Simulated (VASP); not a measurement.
A convergence study with VASP on SnS2 (1T layered): one setting is varied, all else stays as given below, so the limit is that of these other settings. Each run relaxes cell and ions from the cell shown. No dispersion correction is used, so PBE barely binds the layers and the converged volume is too large.

```
CELL_PARAMETERS angstrom
      1.82500    -3.16099     0.00000
      1.82500     3.16099     0.00000
      0.00000     0.00000     5.90000
ATOMIC_POSITIONS crystal
  Sn 0.00000 0.00000 0.00000
  S  0.33333 0.66667 0.25000
  S  0.66667 0.33333 0.75000
```

Computed with PBE GGA, VASP's PBE PAW potentials (set 64) (plane waves; VASP). The tightest run used: 550 eV cut-off, 11×11×6 Γ-centred mesh, Gaussian smearing of 0.050 eV, potentials Sn_d S.

```
setting     relaxed volume (Å³/atom)  E (eV/atom)  irreducible k-points
----------  ------------------------  -----------  --------------------
2×2×1 mesh                    21.033      -4.0627                     2
3×3×2 mesh                    27.441      -4.3112                     6
4×4×2 mesh                    26.892      -4.3838                     8
5×5×2 mesh                    26.944      -4.4003                    10
```

These are the cheaper rows. Estimate the results at 11×11×6 mesh, and how far the last row shown lies from them.

```csv
quantity,tightest run,last row shown is off by
relaxed volume (Å³/atom),26.737,0.208
E (eV/atom),-4.4064,0.0061
```

Left out are rungs that failed or repeat a setting and relaxations that didn't move; long series are thinned to 24 rows.

The compound is SnS2 in the 1T layered structure.
